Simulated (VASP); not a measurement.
Consider the following.

```xyz
5
Lattice="4.2366 0.0000 0.0000 0.0000 4.2366 0.0000 0.0000 0.0000 4.2366" Properties=species:S:1:pos:R:3 pbc="T T T"
Ba     0.0000     0.0000     0.0000
Zr     2.1183     2.1183     2.1183
O      2.1183     0.0000     2.1183
O      0.0000     2.1183     2.1183
O      2.1183     2.1183     0.0000
```

The numbers are results of PBE GGA, VASP's PBE PAW potentials (set 64) (plane waves; VASP), not measurements. Run with 600 eV cut-off, 8×8×8 Γ-centred mesh, Gaussian smearing of 0.050 eV, potentials Ba_sv Zr_sv O.

Unless said otherwise, spin-orbit coupling is left out, though it shifts the bands of the heavy elements here.

Each row applies one change to this cell, which was relaxed at other settings and keeps the small stress of the first row; at a fixed cut-off the stress holds a Pulay part, so it need not integrate to ΔE exactly. Stress is in GPa, positive when the cell is compressed; gaps are those on the k-mesh, and 0.00 means metallic.

```tsv
change	ΔE (meV/atom)	σxx	σyy	σzz	largest shear component, with its sign (GPa)	largest force (eV/Å)	gap (eV)
none	0.0	-0.21	-0.21	-0.21	0.00	0.000	3.12
shear strain γ_xy = +0.5 %	0.1	-0.21	-0.21	-0.21	-0.43	0.000	3.10
shear strain γ_xy = -0.5 %	0.1	-0.21	-0.21	-0.21	0.43	0.000	3.10
shear strain γ_xy = +1.0 %	0.4	-0.21	-0.21	-0.21	-0.85	0.000	3.08
shear strain γ_xy = -1.0 %	0.4	-0.21	-0.21	-0.21	0.85	0.000	3.08
shear strain γ_xy = +1.5 %	0.9	-0.20	-0.20	-0.20	-1.28	0.000	3.06
shear strain γ_xy = -1.5 %	0.9	-0.20	-0.20	-0.20	1.28	0.000	3.06
shear strain γ_xy = +2.0 %	1.6	-0.19	-0.19	-0.19	-1.70	0.000	3.04
shear strain γ_xy = -2.0 %	1.6	-0.19	-0.19	-0.19	1.70	0.000	3.04
shear strain γ_xy = +2.5 %	2.5	-0.18	-0.18	-0.18	-2.13	0.000	3.02
shear strain γ_xy = -2.5 %	2.5	-0.18	-0.18	-0.18	2.13	0.000	3.02
shear strain γ_xy = +3.0 %	3.6	-0.17	-0.17	-0.17	-2.56	0.000	2.99
shear strain γ_xy = -3.0 %	3.6	-0.17	-0.17	-0.17	2.56	0.000	2.99
```

Failed runs are left out, and for metals the shear rows, which the mesh's noise covers.

The compound is BaZrO3 in the cubic perovskite structure.
